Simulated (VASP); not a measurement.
# From one sheet to two: GeSe monolayer, part 5 of 6

What are the lattice, gap and band positions of GeSe monolayer, and what does a second sheet change?

VASP 6.6.1, plane waves and PAW; the level of theory is named at each step.

So far. Step 12 (A rigid stacking): Energy at zero smearing: -22.55030 eV.

## (13) A rigid stacking

Level of this step: optB86b-vdW; plane waves and PAW (Ge, Se) (VASP).

INCAR

```
SYSTEM = GeSe
PREC = Normal
ENCUT = 350
EDIFF = 1E-05
NELM = 120
ISMEAR = 0
SIGMA = 0.03
LREAL = .FALSE.
ALGO = Fast
GGA = MK
AGGAC = 0
LUSE_VDW = .TRUE.
PARAM1 = 0.1234
PARAM2 = 1
LASPH = .TRUE.
NBANDS = 28
LORBIT = 11
LWAVE = .FALSE.
LCHARG = .FALSE.
KPAR = 4
IDIPOL = 3
LDIPOL = .TRUE.
DIPOL = 0.5 0.5 0.5
```

POSCAR

```
GeSe
1.0
    4.1980486521      0.0000000000      0.0000000000
    0.0000000000      3.9782767816      0.0000000000
    0.0000000000      0.0000000000     25.3634889384
Ge Se
4 4
Direct
    0.0966573700      0.0000000000      0.4347808300
    0.5966573700      0.5000000000      0.3392351000
    0.4033426300      0.0000000000      0.6607649000
    0.9033426300      0.5000000000      0.5652191700
    0.5233426300      0.5000000000      0.4388885300
    0.0233426300      0.0000000000      0.3351274000
    0.9766573700      0.5000000000      0.6648726000
    0.4766573700      0.0000000000      0.5611114700
```

KPOINTS

```
Automatic mesh
0
Gamma
7 8 1
0 0 0
```

PAW data sets: Ge and Se (PBE family, release 64).

Command:

```
> mpirun -np 4 vasp_std
```

The program printed:

```text
[... set-up lines as in an earlier step ...]
 entering main loop
       N       E                     dE             d eps       ncg     rms          rms(c)
DAV:   1     0.234066655775E+03    0.23407E+03   -0.10997E+04  1120   0.784E+02
DAV:   2     0.841944921669E+01   -0.22565E+03   -0.21881E+03  1608   0.163E+02
DAV:   3    -0.218343931533E+02   -0.30254E+02   -0.29923E+02  1296   0.652E+01
DAV:   4    -0.230328168442E+02   -0.11984E+01   -0.11920E+01  1624   0.139E+01
[...]
RMM:  18    -0.225845123924E+02   -0.30009E-04   -0.43753E-06   789   0.597E-03    0.475E-04
RMM:  19    -0.225845443331E+02   -0.31941E-04   -0.99028E-06   885   0.759E-03    0.376E-04
RMM:  20    -0.225845471939E+02   -0.28607E-05   -0.12377E-06   600   0.391E-03
   1 F= -.22584547E+02 E0= -.22584547E+02  d E =-.218155E-16
```

Wall time 1.7 min (4 MPI ranks of Intel Xeon Platinum 8375C at 2.90GHz (Ice Lake), shared host); peak memory 2.1 GiB.

Parts of OUTCAR (step 13):

```text
  Total       -0.2202429      0.2014141      0.0740990      0.0000000      0.0000000     -0.0423329
  in kB       -0.8330308      0.7618142      0.2802665      0.0000000      0.0000000     -0.1601167
  external PRESSURE =       0.0696833 kB  Pullay stress =       0.0000000 kB

 POSITION                                       TOTAL-FORCE (eV/Angst)
 -----------------------------------------------------------------------------------
      0.40577      0.00000     11.02756         0.007417      0.000000      0.207139
      2.50480      1.98914      8.60419         0.000735      0.000000     -0.058391
      1.69325      0.00000     16.75930        -0.000735      0.000000      0.058391
      3.79228      1.98914     14.33593        -0.007417      0.000000     -0.207139
      2.19702      1.98914     11.13174         0.008246      0.000000     -0.042489
      0.09799      0.00000      8.50000        -0.002613      0.000000     -0.023328
      4.10006      1.98914     16.86349         0.002613      0.000000      0.023328
      2.00103      0.00000     14.23174        -0.008246      0.000000      0.042489
 -----------------------------------------------------------------------------------
    total drift:                                0.000000      0.000000     -0.000000

  FREE ENERGIE OF THE ION-ELECTRON SYSTEM (eV)
  ---------------------------------------------------
  free  energy   TOTEN  =       -22.5845471939 eV

  energy  without entropy=      -22.5845471939  energy(sigma->0) =      -22.58454719

[... 2 parts as in an earlier step ...]

[... 1 further part left out ...]
[key lines of the parts left out:]
E-fermi :  -0.7902
```

Energy at zero smearing: -22.58455 eV.

## (14) A rigid stacking

INCAR is that of step 13.

POSCAR

```
GeSe
1.0
    4.1980486521      0.0000000000      0.0000000000
    0.0000000000      3.9782767816      0.0000000000
    0.0000000000      0.0000000000     25.3634889384
Ge Se
4 4
Direct
    0.0966573700      0.0000000000      0.4347808300
    0.5966573700      0.5000000000      0.3392351000
    0.9033426300      0.5000000000      0.6607649000
    0.4033426300      0.0000000000      0.5652191700
    0.5233426300      0.5000000000      0.4388885300
    0.0233426300      0.0000000000      0.3351274000
    0.4766573700      0.0000000000      0.6648726000
    0.9766573700      0.5000000000      0.5611114700
```

KPOINTS is that of step 13.

Command:

```
> mpirun -np 4 vasp_std
```

The program printed:

```text
[... set-up lines as in an earlier step ...]
 entering main loop
       N       E                     dE             d eps       ncg     rms          rms(c)
DAV:   1     0.234512234187E+03    0.23451E+03   -0.11004E+04  1120   0.784E+02
DAV:   2     0.846867659715E+01   -0.22604E+03   -0.21917E+03  1596   0.163E+02
DAV:   3    -0.218813287291E+02   -0.30350E+02   -0.29993E+02  1312   0.654E+01
DAV:   4    -0.230222320684E+02   -0.11409E+01   -0.11357E+01  1600   0.138E+01
[...]
RMM:  18    -0.225654579029E+02   -0.33767E-04   -0.57442E-06   817   0.692E-03    0.470E-04
RMM:  19    -0.225654869973E+02   -0.29094E-04   -0.89180E-06   866   0.718E-03    0.353E-04
RMM:  20    -0.225654921678E+02   -0.51705E-05   -0.18164E-06   657   0.434E-03
   1 F= -.22565492E+02 E0= -.22565492E+02  d E =-.197506E-13
```

Elapsed: 1.9 min, on 4 MPI ranks; peak memory 2.1 GiB; 7.3 min of CPU time.

From OUTCAR (step 14):

```text
  Total       -0.0254932     -0.1166214      0.1111013      0.0000000      0.0000000      0.2594863
  in kB       -0.0964236     -0.4411003      0.4202215      0.0000000      0.0000000      0.9814621
  external PRESSURE =      -0.0391008 kB  Pullay stress =       0.0000000 kB

 POSITION                                       TOTAL-FORCE (eV/Angst)
 -----------------------------------------------------------------------------------
      0.40577      0.00000     11.02756        -0.036151      0.000000      0.158425
      2.50480      1.98914      8.60419        -0.007061      0.000000     -0.055395
      3.79228      1.98914     16.75930         0.007061      0.000000      0.055395
      1.69325      0.00000     14.33593         0.036151      0.000000     -0.158425
      2.19702      1.98914     11.13174         0.026124      0.000000     -0.032258
      0.09799      0.00000      8.50000        -0.020502      0.000000     -0.015275
      2.00103      0.00000     16.86349         0.020502      0.000000      0.015275
      4.10006      1.98914     14.23174        -0.026124      0.000000      0.032258
 -----------------------------------------------------------------------------------
    total drift:                                0.000000      0.000000      0.000000

  FREE ENERGIE OF THE ION-ELECTRON SYSTEM (eV)
  ---------------------------------------------------
  free  energy   TOTEN  =       -22.5654921678 eV

  energy  without entropy=      -22.5654921678  energy(sigma->0) =      -22.56549217

[... 2 parts as in an earlier step ...]

[... 1 further part left out ...]
[key lines of the parts left out:]
E-fermi :  -0.8394
```

Energy at zero smearing: -22.56549 eV.

## (15) A rigid stacking

INCAR is that of step 14.

POSCAR

```
GeSe
1.0
    4.1980486521      0.0000000000      0.0000000000
    0.0000000000      3.9782767816      0.0000000000
    0.0000000000      0.0000000000     25.3634889384
Ge Se
4 4
Direct
    0.0966573700      0.0000000000      0.4347808300
    0.5966573700      0.5000000000      0.3392351000
    0.4033426300      0.5000000000      0.6607649000
    0.9033426300      0.0000000000      0.5652191700
    0.5233426300      0.5000000000      0.4388885300
    0.0233426300      0.0000000000      0.3351274000
    0.9766573700      0.0000000000      0.6648726000
    0.4766573700      0.5000000000      0.5611114700
```

KPOINTS is that of step 14.

Command:

```
> mpirun -np 4 vasp_std
```

The program printed:

```text
[... set-up lines as in an earlier step ...]
 entering main loop
       N       E                     dE             d eps       ncg     rms          rms(c)
DAV:   1     0.234299980863E+03    0.23430E+03   -0.11006E+04  1120   0.784E+02
DAV:   2     0.878276093400E+01   -0.22552E+03   -0.21885E+03  1600   0.163E+02
DAV:   3    -0.216580231731E+02   -0.30441E+02   -0.29890E+02  1304   0.654E+01
DAV:   4    -0.228287320828E+02   -0.11707E+01   -0.11653E+01  1588   0.139E+01
[...]
RMM:  14    -0.224006177047E+02    0.80078E-04   -0.14915E-04  1229   0.524E-02    0.284E-03
RMM:  15    -0.224006364150E+02   -0.18710E-04   -0.71796E-05  1219   0.224E-02    0.191E-03
RMM:  16    -0.224006455313E+02   -0.91163E-05   -0.60811E-05  1159   0.170E-02
   1 F= -.22400646E+02 E0= -.22400646E+02  d E =-.221929E-19
```

The job ended after 95 s (4 MPI ranks; peak memory 2.1 GiB).

From OUTCAR (step 15):

```text
  Total       -0.0667824      0.0602638      1.8067643      0.0000000      0.0000000     -0.0722062
  in kB       -0.2525929      0.2279376      6.8337743      0.0000000      0.0000000     -0.2731074
  external PRESSURE =       2.2697063 kB  Pullay stress =       0.0000000 kB

 POSITION                                       TOTAL-FORCE (eV/Angst)
 -----------------------------------------------------------------------------------
      0.40577      0.00000     11.02756         0.014321      0.000000      0.083643
      2.50480      1.98914      8.60419        -0.008035      0.000000     -0.114760
      1.69325      1.98914     16.75930         0.008035      0.000000      0.114760
      3.79228      0.00000     14.33593        -0.014321      0.000000     -0.083643
      2.19702      1.98914     11.13174         0.047342      0.000000     -0.441885
      0.09799      0.00000      8.50000        -0.007852      0.000000      0.022392
      4.10006      0.00000     16.86349         0.007852      0.000000     -0.022392
      2.00103      1.98914     14.23174        -0.047342      0.000000      0.441885
 -----------------------------------------------------------------------------------
    total drift:                               -0.000000      0.000000     -0.000000

  FREE ENERGIE OF THE ION-ELECTRON SYSTEM (eV)
  ---------------------------------------------------
  free  energy   TOTEN  =       -22.4006455313 eV

  energy  without entropy=      -22.4006455313  energy(sigma->0) =      -22.40064553

[... 2 parts as in an earlier step ...]

[... 1 further part left out ...]
[key lines of the parts left out:]
E-fermi :  -0.8345
```

Energy at zero smearing: -22.40065 eV.

## (16) Relaxing the bilayer

The lowest stacking relaxes at the monolayer's lattice.

Edit INCAR of step 15 so:

```diff
@@ -3,3 +3,3 @@
 ENCUT = 350
-EDIFF = 1E-05
+EDIFF = 1E-07
 NELM = 120
@@ -20,2 +20,8 @@
 KPAR = 4
+IBRION = 2
+NSW = 70
+ISIF = 2
+EDIFFG = -0.004
+POTIM = 0.8
+MAXMIX = 40
 IDIPOL = 3
```

POSCAR

```
GeSe
1.0
    4.1980486521      0.0000000000      0.0000000000
    0.0000000000      3.9782767816      0.0000000000
    0.0000000000      0.0000000000     25.3634889384
Ge Se
4 4
Direct
    0.0966573700      0.0000000000      0.4347808300
    0.5966573700      0.5000000000      0.3392351000
    0.0966573700      0.0000000000      0.6607649000
    0.5966573700      0.5000000000      0.5652191700
    0.5233426300      0.5000000000      0.4388885300
    0.0233426300      0.0000000000      0.3351274000
    0.5233426300      0.5000000000      0.6648726000
    0.0233426300      0.0000000000      0.5611114700
```

KPOINTS is that of step 15.

Command:

```
> mpirun -np 4 vasp_std
```

The program printed:

```text
[... set-up lines as in an earlier step ...]
 entering main loop
       N       E                     dE             d eps       ncg     rms          rms(c)
[... 5 cycles as in an earlier step ...]
RMM:   6    -0.226100861034E+02    0.44987E+00   -0.88178E-01  1120   0.289E+00    0.385E+00
RMM:   7    -0.226262159061E+02   -0.16130E-01   -0.70005E-01  1123   0.253E+00    0.110E+00
RMM:   8    -0.226025420613E+02    0.23674E-01   -0.11586E-01  1120   0.129E+00    0.189E-01
RMM:   9    -0.226008444697E+02    0.16976E-02   -0.12565E-02  1178   0.452E-01    0.875E-02
RMM:  10    -0.225995753430E+02    0.12691E-02   -0.48476E-03  1253   0.218E-01    0.422E-02
RMM:  11    -0.225987242133E+02    0.85113E-03   -0.12863E-03  1171   0.115E-01    0.299E-02
RMM:  12    -0.225982225506E+02    0.50166E-03   -0.51839E-04  1195   0.716E-02    0.863E-03
RMM:  13    -0.225980097019E+02    0.21285E-03   -0.14419E-04  1241   0.425E-02    0.756E-03
RMM:  14    -0.225978993048E+02    0.11040E-03   -0.18067E-04  1128   0.514E-02    0.281E-03
RMM:  15    -0.225979271170E+02   -0.27812E-04   -0.62943E-05  1155   0.213E-02    0.218E-03
RMM:  16    -0.225979231220E+02    0.39950E-05   -0.48215E-05  1114   0.150E-02    0.114E-03
RMM:  17    -0.225979448779E+02   -0.21756E-04   -0.10331E-05  1077   0.833E-03    0.173E-03
RMM:  18    -0.225979879309E+02   -0.43053E-04   -0.84589E-06  1087   0.734E-03    0.644E-04
RMM:  19    -0.225980075424E+02   -0.19611E-04   -0.34071E-06   962   0.390E-03    0.508E-04
RMM:  20    -0.225980254547E+02   -0.17912E-04   -0.60882E-06   991   0.429E-03    0.201E-04
RMM:  21    -0.225980268471E+02   -0.13924E-05   -0.43576E-07   808   0.154E-03    0.905E-05
RMM:  22    -0.225980278490E+02   -0.10019E-05   -0.25622E-07   710   0.115E-03    0.466E-05
RMM:  23    -0.225980287482E+02   -0.89920E-06   -0.25877E-07   661   0.106E-03    0.335E-05
RMM:  24    -0.225980288299E+02   -0.81703E-07   -0.33422E-08   493   0.546E-04
   1 F= -.22598029E+02 E0= -.22598029E+02  d E =-.225980E+02
 curvature:   0.00 expect dE= 0.000E+00 dE for cont linesearch  0.000E+00
 trial: gam= 0.00000 g(F)=  0.294E-01 g(S)=  0.000E+00 ort = 0.000E+00 (trialstep = 0.100E+01)
 search vector abs. value=  0.294E-01
 bond charge predicted
       N       E                     dE             d eps       ncg     rms          rms(c)
DAV:   1    -0.226107973373E+02   -0.12769E-01   -0.14385E+00  1224   0.492E+00    0.432E-01
RMM:   2    -0.226214347864E+02   -0.10637E-01   -0.10472E-01  1121   0.137E+00    0.295E-01
RMM:   3    -0.226191714027E+02    0.22634E-02   -0.26503E-02  1122   0.682E-01    0.137E-01
RMM:   4    -0.226183404688E+02    0.83093E-03   -0.33280E-03  1128   0.273E-01    0.486E-02
RMM:   5    -0.226183719646E+02   -0.31496E-04   -0.10732E-03  1159   0.132E-01    0.200E-02
RMM:   6    -0.226183856069E+02   -0.13642E-04   -0.24002E-04  1189   0.630E-02    0.701E-03
RMM:   7    -0.226184306593E+02   -0.45052E-04   -0.10133E-04  1173   0.398E-02    0.484E-03
RMM:   8    -0.226184401834E+02   -0.95241E-05   -0.29736E-05  1245   0.170E-02    0.215E-03
RMM:   9    -0.226184431721E+02   -0.29887E-05   -0.67292E-06  1288   0.795E-03    0.118E-03
RMM:  10    -0.226184439893E+02   -0.81719E-06   -0.81877E-07   980   0.299E-03    0.475E-04
RMM:  11    -0.226184444774E+02   -0.48808E-06   -0.31248E-07   798   0.193E-03    0.192E-04
RMM:  12    -0.226184450621E+02   -0.58474E-06   -0.13741E-07   719   0.115E-03    0.722E-05
RMM:  13    -0.226184453052E+02   -0.24309E-06   -0.11341E-07   682   0.811E-04    0.269E-05
RMM:  14    -0.226184453189E+02   -0.13715E-07   -0.18880E-08   453   0.467E-04
   2 F= -.22618445E+02 E0= -.22618445E+02  d E =-.204165E-01
[... from here on, the cycles between the ionic steps are left out ...]
   3 F= -.22623107E+02 E0= -.22623107E+02  d E =-.250784E-01
   4 F= -.22623112E+02 E0= -.22623112E+02  d E =-.250832E-01
   5 F= -.22623627E+02 E0= -.22623627E+02  d E =-.515247E-03
   6 F= -.22623719E+02 E0= -.22623719E+02  d E =-.606719E-03
   7 F= -.22623817E+02 E0= -.22623817E+02  d E =-.977851E-04
   8 F= -.22623843E+02 E0= -.22623843E+02  d E =-.124629E-03
   9 F= -.22623919E+02 E0= -.22623919E+02  d E =-.752128E-04
  10 F= -.22623972E+02 E0= -.22623972E+02  d E =-.128588E-03
 curvature:  -3.35 expect dE=-0.584E-04 dE for cont linesearch -0.949E-09
 trial: gam= 0.38989 g(F)=  0.174E-04 g(S)=  0.000E+00 ort = 0.171E-06 (trialstep = 0.201E+01)
 search vector abs. value=  0.332E-04
 bond charge predicted
       N       E                     dE             d eps       ncg     rms          rms(c)
DAV:   1    -0.226239761331E+02   -0.41754E-05   -0.34962E-03  1164   0.253E-01    0.194E-02
RMM:   2    -0.226240012516E+02   -0.25118E-04   -0.39558E-04  1120   0.787E-02    0.505E-02
RMM:   3    -0.226239751817E+02    0.26070E-04   -0.13332E-04  1120   0.445E-02    0.845E-03
RMM:   4    -0.226239885378E+02   -0.13356E-04   -0.26034E-05  1128   0.207E-02    0.351E-03
RMM:   5    -0.226239918521E+02   -0.33143E-05   -0.10860E-05  1137   0.122E-02    0.596E-03
RMM:   6    -0.226239921797E+02   -0.32761E-06   -0.30573E-06  1126   0.633E-03    0.263E-03
RMM:   7    -0.226239920529E+02    0.12680E-06   -0.70060E-07   973   0.276E-03    0.202E-03
RMM:   8    -0.226239943048E+02   -0.22519E-05   -0.90551E-07   895   0.260E-03    0.126E-03
RMM:   9    -0.226239938720E+02    0.43285E-06   -0.17657E-07   755   0.146E-03    0.110E-03
RMM:  10    -0.226239943209E+02   -0.44893E-06   -0.16262E-07   759   0.119E-03    0.826E-04
RMM:  11    -0.226239943385E+02   -0.17625E-07   -0.39992E-08   645   0.717E-04
  11 F= -.22623994E+02 E0= -.22623994E+02  d E =-.223444E-04
 trial-energy change:   -0.000022  1 .order   -0.000023   -0.000035   -0.000010
 step:   3.0512(harm=  2.8657)  dis= 0.00171  next Energy=   -22.623997 (dE=-0.250E-04)
 reached required accuracy - stopping structural energy minimisation
```

It took 15 min on 4 MPI ranks; peak memory 2.2 GiB.

OUTCAR, selected parts (step 16):

```text
   NELECT =      40.0000    total number of electrons

 E-fermi :  -0.9123

 k-point     1 :       0.0000    0.0000    0.0000
  band No.  band energies     occupation
    ...
     16      -3.1117      2.00000
     17      -2.9869      2.00000
     18      -2.8809      2.00000
     19      -2.2082      2.00000
     20      -1.7893      2.00000
     21       0.4370      0.00000
     22       1.2997      0.00000
     23       1.7819      0.00000
     24       1.9611      0.00000
     25       2.4660      0.00000
    ...

Total vdW correction in eV:      6.7923583

  Total       -0.8760152     -0.7950150     -0.0862579      0.0000000      0.0000000      0.0000000
  in kB       -3.3133763     -3.0070071     -0.3262558      0.0000000      0.0000000      0.0000000
  external PRESSURE =      -2.2155464 kB  Pullay stress =       0.0000000 kB

 POSITION                                       TOTAL-FORCE (eV/Angst)
 -----------------------------------------------------------------------------------
      0.38739      0.00000     11.06380        -0.001047      0.000000      0.000740
      2.52860      1.98914      8.58157        -0.000841      0.000000      0.001592
      0.42958      0.00000     16.78192        -0.000841      0.000000     -0.001592
      2.48642      1.98914     14.29969        -0.001047      0.000000     -0.000740
      2.20064      1.98914     11.15920         0.003076      0.000000      0.001643
      0.08894      0.00000      8.47341        -0.001188      0.000000      0.002702
      2.18797      1.98914     16.89008        -0.001188      0.000000     -0.002702
      0.10162      0.00000     14.20429         0.003076      0.000000     -0.001643
 -----------------------------------------------------------------------------------
    total drift:                               -0.002494     -0.000000      0.000000

  FREE ENERGIE OF THE ION-ELECTRON SYSTEM (eV)
  ---------------------------------------------------
  free  energy   TOTEN  =       -22.6239943385 eV

  energy  without entropy=      -22.6239943385  energy(sigma->0) =      -22.62399434

Total vdW correction in eV:      6.7923626

 vacuum level on the upper side and lower side of the slab         2.993         2.993

[... 11 parts as in an earlier step ...]

[... 8 further parts left out ...]
```

CONTCAR:

```
GeSe
   1.00000000000000
     4.1980486520999998    0.0000000000000000    0.0000000000000000
     0.0000000000000000    3.9782767816000000    0.0000000000000000
     0.0000000000000000    0.0000000000000000   25.3634889383999997
  Ge              Se
     4     4
Direct
     0.0922796303481784    0.0000000000000000    0.4362097209977983
     0.6023278828213531    0.5000000000000000    0.3383434706890676
     0.1023278828213533    0.0000000000000000    0.6616565293109323
     0.5922796303481783    0.5000000000000000    0.5637902790022018
     0.5242062617496567    0.5000000000000000    0.4399711409715383
     0.0211862250808207    0.0000000000000000    0.3340788586632435
     0.5211862250808208    0.5000000000000000    0.6659211413367566
     0.0242062617496566    0.0000000000000000    0.5600288590284614
```

The steps of the relaxation:

| step | energy less that of the first step (eV) | largest force (eV/Å) |
| --- | --- | --- |
| 1 | 0.0000 | 0.2481 |
| 2 | -0.0204 | 0.0948 |
| 3 | -0.0251 | 0.0465 |
| 4 | -0.0251 | 0.0472 |
| 5 | -0.0256 | 0.0248 |
| 6 | -0.0257 | 0.0154 |
| 7 | -0.0258 | 0.0094 |
| 8 | -0.0258 | 0.0143 |
| 9 | -0.0259 | 0.0094 |
| 10 | -0.0259 | 0.0063 |
| 11 | -0.0260 | 0.0035 |

The atoms that moved most (Å):

| atom | dx | dy | dz | length |
| --- | --- | --- | --- | --- |
| Ge1 | -0.018 | 0.000 | 0.036 | 0.041 |
| Ge4 | -0.018 | 0.000 | -0.036 | 0.041 |
| Ge2 | 0.024 | 0.000 | -0.023 | 0.033 |
| Ge3 | 0.024 | 0.000 | 0.023 | 0.033 |
| Se6 | -0.009 | 0.000 | -0.027 | 0.028 |
| Se7 | -0.009 | 0.000 | 0.027 | 0.028 |
| Se5 | 0.004 | 0.000 | 0.027 | 0.028 |
| Se8 | 0.004 | 0.000 | -0.027 | 0.028 |

Final coordinates:

```
Ge Se
1.0
     4.19805    0.00000    0.00000
     0.00000    3.97828    0.00000
     0.00000    0.00000   25.36349
Ge Se
4 4
Direct
  0.09228 0.00000 0.43621
  0.60233 0.50000 0.33834
  0.10233 0.00000 0.66166
  0.59228 0.50000 0.56379
  0.52421 0.50000 0.43997
  0.02119 0.00000 0.33408
  0.52119 0.50000 0.66592
  0.02421 0.00000 0.56003
```

This step gave:

* electronic cycles: 126
* free energy (TOTEN): -22.62 eV
* Fermi energy: -0.9123 eV
* gap on the k-mesh: 1.010 eV
* least direct gap on the k-mesh: 1.010 eV

The run ended after 11 ionic steps, 0.026 eV below its first step, once the forces on the free atoms met EDIFFG = -0.004.

(Part 5 of 6 ends here.)

[Lines on the potential files, build, host, timing and source positions are cut from VASP's logs without a mark.]

[Logs are printed without paths, hosts, clocks, repeated set-up lines and the standing remarks that a program may print on its own settings, such as how far it seeks lower states.]

[Hosts, paths, dates, database ids (printed as entryN), source tags and the programs' standing remarks are cut or masked in the printed files.]

[Runs that stopped without an error message from VASP are left out.]

[In band tables of VASP the shares of atoms and orbitals are scaled to a sum of 1 inside the atoms' spheres.]
